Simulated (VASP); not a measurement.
Calculation: PBE GGA with D3 dispersion (Becke-Johnson damping), VASP's PBE PAW potentials (set 64) (plane waves; VASP 6.6.1).

VASP ran on this input.

**POSCAR**
```
WSe2 slab of WSe2/Co
1
    6.5600000000     0.0000000000     0.0000000000
   -3.2800000000     5.6811260000     0.0000000000
    0.0000000000     0.0000000000    18.3436800000
W Se
4 8
Direct
  0.3333330000   0.1666670000   0.5000000000
  0.3333330000   0.6666670000   0.5000000000
  0.8333330000   0.1666670000   0.5000000000
  0.8333330000   0.6666670000   0.5000000000
  0.1666670000   0.3333330000   0.5911400000
  0.1666670000   0.3333330000   0.4088600000
  0.1666670000   0.8333330000   0.5911400000
  0.1666670000   0.8333330000   0.4088600000
  0.6666670000   0.3333330000   0.5911400000
  0.6666670000   0.3333330000   0.4088600000
  0.6666670000   0.8333330000   0.5911400000
  0.6666670000   0.8333330000   0.4088600000
```

### KPOINTS
```
Automatic mesh
0
gamma
4 4 1
0 0 0
```

INCAR:
```
EDIFFG = -0.03   ! ionic stop
ALGO = Normal   ! blocked Davidson
ISMEAR = 0   ! Gaussian
NELM = 100   ! most electronic steps
ENCUT = 350   ! plane-wave cut-off (eV)
PREC = Normal
SYMPREC = 1E-4
LMAXMIX = 6
ISIF = 2   ! forces and stress, cell fixed
LCHARG = .False.
GGA = PE
DIPOL = 0.5 0.5 0.5
SIGMA = 0.05   ! width (eV)
LREAL = Auto   ! projection in real space or not
NELMIN = 4
IBRION = 2
EDIFF = 1E-5   ! SCF stop (eV)
IDIPOL = 3
NSW = 70   ! most ionic steps
LASPH = .True.
LDIPOL = .True.
SYSTEM = WSe2 slab of WSe2/Co
IVDW = 12
LWAVE = .True.
```

POTCAR, in this order: W Se (PBE.64 set). Program: vasp_std.

What VASP printed:

### OSZICAR
```
       N       E                     dE             d eps       ncg     rms          rms(c)
DAV:   1     0.491364782351E+03    0.49136E+03   -0.20846E+04   344   0.938E+02
DAV:   2    -0.191924503727E+02   -0.51056E+03   -0.50056E+03   525   0.219E+02
DAV:   3    -0.883937470442E+02   -0.69201E+02   -0.68902E+02   392   0.916E+01
DAV:   4    -0.906509175206E+02   -0.22572E+01   -0.22505E+01   493   0.186E+01
DAV:   5    -0.907107414139E+02   -0.59824E-01   -0.59758E-01   520   0.266E+00    0.458E+01
DAV:   6    -0.875256592989E+02    0.31851E+01   -0.20437E+01   501   0.147E+01    0.186E+01
DAV:   7    -0.869766460538E+02    0.54901E+00   -0.96013E+00   477   0.112E+01    0.107E+01
DAV:   8    -0.866328997023E+02    0.34375E+00   -0.13914E+00   504   0.482E+00    0.126E+00
DAV:   9    -0.866259295392E+02    0.69702E-02   -0.18510E-01   533   0.155E+00    0.428E-01
DAV:  10    -0.866201115715E+02    0.58180E-02   -0.31539E-02   488   0.639E-01    0.364E-01
DAV:  11    -0.866195158715E+02    0.59570E-03   -0.50852E-03   485   0.279E-01    0.120E-01
DAV:  12    -0.866184399804E+02    0.10759E-02   -0.41770E-03   432   0.212E-01    0.502E-02
DAV:  13    -0.866187467802E+02   -0.30680E-03   -0.89376E-04   496   0.928E-02    0.481E-02
DAV:  14    -0.866190724434E+02   -0.32566E-03   -0.15251E-04   456   0.476E-02    0.185E-02
DAV:  15    -0.866191498249E+02   -0.77381E-04   -0.55077E-05   389   0.218E-02    0.137E-02
DAV:  16    -0.866193204219E+02   -0.17060E-03   -0.67982E-05   392   0.251E-02    0.111E-02
DAV:  17    -0.866194057319E+02   -0.85310E-04   -0.12563E-05   325   0.124E-02    0.125E-02
DAV:  18    -0.866195298234E+02   -0.12409E-03   -0.54568E-06   296   0.708E-03    0.426E-03
DAV:  19    -0.866195846548E+02   -0.54831E-04   -0.33000E-06   293   0.504E-03    0.425E-03
DAV:  20    -0.866196187222E+02   -0.34067E-04   -0.25617E-06   288   0.327E-03    0.164E-03
DAV:  21    -0.866196334662E+02   -0.14744E-04   -0.15164E-06   272   0.303E-03    0.119E-03
DAV:  22    -0.866196357194E+02   -0.22532E-05   -0.44771E-07   232   0.187E-03
   1 F= -.90701272E+02 E0= -.90701272E+02  d E =-.907013E+02
       N       E                     dE             d eps       ncg     rms          rms(c)
DAV:   1    -0.866297371407E+02   -0.10104E-01   -0.39409E-01   364   0.230E+00    0.312E-01
DAV:   2    -0.866316072264E+02   -0.18701E-02   -0.24361E-02   424   0.622E-01    0.375E-01
DAV:   3    -0.866315899723E+02    0.17254E-04   -0.41948E-04   480   0.846E-02    0.320E-01
DAV:   4    -0.866315338355E+02    0.56137E-04   -0.35767E-04   480   0.716E-02    0.127E-01
DAV:   5    -0.866315250139E+02    0.88217E-05   -0.75080E-05   456   0.332E-02
   2 F= -.90706501E+02 E0= -.90706501E+02  d E =-.522914E-02
       N       E                     dE             d eps       ncg     rms          rms(c)
DAV:   1    -0.866360114069E+02   -0.44776E-02   -0.15465E-01   358   0.144E+00    0.221E-01
DAV:   2    -0.866367519029E+02   -0.74050E-03   -0.97465E-03   432   0.386E-01    0.239E-01
DAV:   3    -0.866367407777E+02    0.11125E-04   -0.17444E-04   480   0.557E-02    0.198E-01
DAV:   4    -0.866367120048E+02    0.28773E-04   -0.62594E-05   432   0.318E-02    0.595E-02
DAV:   5    -0.866367063833E+02    0.56215E-05   -0.93250E-06   256   0.124E-02
   3 F= -.90707502E+02 E0= -.90707502E+02  d E =-.623063E-02
```

File OUTCAR:
```
------------------------ aborting loop because EDIFF is reached ----------------------------------------
 Edisp (eV)   -4.07080
  FORCE on cell =-STRESS in cart. coord.  units (eV):
  Direction    XX          YY          ZZ          XY          YZ          ZX
  --------------------------------------------------------------------------------------
  Total      -0.00155    -0.00155    -0.55545     0.00000     0.00000     0.00000
  in kB      -0.00363    -0.00363    -1.30176     0.00000     0.00000     0.00000
  external pressure =       -0.44 kB  Pullay stress =        0.00 kB
  volume of cell :      683.64
      direct lattice vectors                 reciprocal lattice vectors
     6.560000000  0.000000000  0.000000000     0.152439024  0.088010722  0.000000000
    -3.280000000  5.681126000  0.000000000     0.000000000  0.176021444  0.000000000
     0.000000000  0.000000000 18.343680000     0.000000000  0.000000000  0.054514688
 POSITION                                       TOTAL-FORCE (eV/Angst)
 -----------------------------------------------------------------------------------
      1.64000      0.94686      9.17184        -0.000000      0.000000     -0.000000
     -0.00000      3.78742      9.17184         0.000000      0.000000     -0.000000
      4.92000      0.94686      9.17184        -0.000000      0.000000     -0.000000
      3.28000      3.78742      9.17184        -0.000000      0.000000     -0.000000
      0.00000      1.89371     10.85571         0.000000     -0.000000     -0.014126
      0.00000      1.89371      7.48797        -0.000000     -0.000000      0.014126
     -1.64000      4.73427     10.85571         0.000000      0.000000     -0.014126
     -1.64000      4.73427      7.48797         0.000000      0.000000      0.014126
      3.28000      1.89371     10.85571        -0.000000     -0.000000     -0.014126
      3.28000      1.89371      7.48797        -0.000000     -0.000000      0.014126
      1.64000      4.73427     10.85571        -0.000000      0.000000     -0.014126
      1.64000      4.73427      7.48797         0.000000      0.000000      0.014126
 -----------------------------------------------------------------------------------
    total drift:                               -0.009280      0.005356      0.000000
  FREE ENERGIE OF THE ION-ELECTRON SYSTEM (eV)
  ---------------------------------------------------
  free  energy   TOTEN  =       -90.7075024399 eV

  energy  without entropy=      -90.7075024399  energy(sigma->0) =      -90.70750244

 reached required accuracy - stopping structural energy minimisation
```
(Selected blocks of OUTCAR.)

**CONTCAR**
```
WSe2 slab of WSe2/Co
   1.00000000000000
     6.5599999999999996    0.0000000000000000    0.0000000000000000
    -3.2799999999999998    5.6811259999999999    0.0000000000000000
     0.0000000000000000    0.0000000000000000   18.3436799999999991
  W               Se
     4     8
Direct
     0.3333330000000032    0.1666669999999968    0.5000000000000000
     0.3333330000000032    0.6666669999999968    0.5000000000000000
     0.8333330000000032    0.1666669999999968    0.5000000000000000
     0.8333330000000032    0.6666669999999968    0.5000000000000000
     0.1666669999999968    0.3333330000000032    0.5917958530167967
     0.1666669999999968    0.3333330000000032    0.4082041469832032
     0.1666669999999968    0.8333330000000032    0.5917958530167967
     0.1666669999999968    0.8333330000000032    0.4082041469832032
     0.6666669999999968    0.3333330000000032    0.5917958530167968
     0.6666669999999968    0.3333330000000032    0.4082041469832032
     0.6666669999999968    0.8333330000000032    0.5917958530167967
     0.6666669999999968    0.8333330000000032    0.4082041469832032
```

The cell is a thin slab with vacuum, built from WSe2 (2H layered).
